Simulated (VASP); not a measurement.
Output of a VASP run:

**OSZICAR**
```
       N       E                     dE             d eps       ncg     rms          rms(c)
DAV:   1     0.861872955880E+02    0.86187E+02   -0.90328E+03  2288   0.150E+03
DAV:   2    -0.219189021040E+02   -0.10811E+03   -0.10349E+03  2638   0.341E+02
DAV:   3    -0.255947096238E+02   -0.36758E+01   -0.35422E+01  2924   0.544E+01
DAV:   4    -0.256531552101E+02   -0.58446E-01   -0.58141E-01  2676   0.626E+00
DAV:   5    -0.256541157773E+02   -0.96057E-03   -0.95901E-03  2935   0.630E-01    0.259E+01
DAV:   6    -0.222562579680E+02    0.33979E+01   -0.15958E+01  2494   0.321E+01    0.100E+01
DAV:   7    -0.222039023042E+02    0.52356E-01   -0.31969E-01  2500   0.520E+00    0.608E+00
DAV:   8    -0.221799758706E+02    0.23926E-01   -0.63807E-02  2470   0.245E+00    0.401E-01
DAV:   9    -0.221787968251E+02    0.11790E-02   -0.10668E-02  2628   0.683E-01    0.199E-01
DAV:  10    -0.221785516674E+02    0.24516E-03   -0.17316E-03  2569   0.390E-01    0.307E-02
DAV:  11    -0.221785392754E+02    0.12392E-04   -0.57575E-05  2689   0.855E-02    0.181E-02
DAV:  12    -0.221785367697E+02    0.25057E-05   -0.84832E-06  2694   0.307E-02    0.873E-03
DAV:  13    -0.221785364452E+02    0.32456E-06   -0.31749E-07  2442   0.712E-03    0.766E-04
DAV:  14    -0.221785364435E+02    0.17092E-08   -0.11023E-08  1270   0.107E-03
   1 F= -.20817110E+02 E0= -.20816946E+02  d E =-.208171E+02
```

**OUTCAR**
```
------------------------ aborting loop because EDIFF is reached ----------------------------------------
  FORCE on cell =-STRESS in cart. coord.  units (eV):
  Direction    XX          YY          ZZ          XY          YZ          ZX
  --------------------------------------------------------------------------------------
  Total        1.3597544      1.3597544      1.3597544     -0.0000000      0.0000000      0.0000000
  in kB       99.8771651     99.8771651     99.8771651     -0.0000000      0.0000000      0.0000000
  external PRESSURE =      -0.1228349 kB  Pullay stress =     100.0000000 kB
  volume of cell :       21.81
      direct lattice vectors                 reciprocal lattice vectors
     0.000000000  2.217642928  2.217642928    -0.225464611  0.225464611  0.225464611
     2.217642928  0.000000000  2.217642928     0.225464611 -0.225464611  0.225464611
     2.217642928  2.217642928  0.000000000     0.225464611  0.225464611 -0.225464611
  FREE ENERGIE OF THE ION-ELECTRON SYSTEM (eV)
  ---------------------------------------------------
  free  energy   TOTEN  =       -22.1785364435 eV

  energy  without entropy=      -22.1780443300  energy(sigma->0) =      -22.17837241
  enthalpy is  TOTEN    =       -20.8171097140 eV   P V=        1.3614267295

 reached required accuracy - stopping structural energy minimisation
```
(Selected blocks of OUTCAR.)

**POSCAR**
```
TaC
1
   -0.0000000000     2.2176429283     2.2176429283
    2.2176429283     0.0000000000     2.2176429283
    2.2176429283     2.2176429283     0.0000000000
Ta C
1 1
Direct
  0.0000000000   0.0000000000   1.0000000000
  0.5000000000   0.5000000000   0.5000000000
```

Write an INCAR and KPOINTS that could have produced this output.

This is not unique; one that fits is the input of the run itself, PBE GGA, plane waves, VASP's PBE PAW potentials (set 64).

**KPOINTS**
```
Regular mesh
0
Gamma
  14 14 14
0 0 0
```

INCAR:
```
! general
SYSTEM =TaC
PREC   =Accurate
ENCUT  =600   ! plane-wave cut-off (eV)
LREAL  =.FALSE.   ! projection in real space or not
LASPH  =.TRUE.   ! aspherical one-centre terms

! electronic loop
EDIFF  =1E-7   ! SCF stop (eV)
NELM   =100
ALGO   =Normal
LMAXMIX=6   ! l cut-off of mixed one-centre charges

! smearing
ISMEAR =1   ! Methfessel-Paxton
SIGMA  =0.1   ! width (eV)

! functional
GGA    =PE   ! PBE

! ions
IBRION =2
NSW    =40
ISIF   =3   ! ions, shape and volume
EDIFFG =-0.01
PSTRESS=100   ! kbar

! output
LWAVE  =.FALSE.
LCHARG =.FALSE.
```

POTCAR, in this order: Ta_pv C (PBE.64 set). Program: vasp_std.

The compound is TaC in the rock salt structure. It was relaxed first under an external pressure of 10 GPa. The electron count is odd and the run is not spin-polarised, which forces a metal.
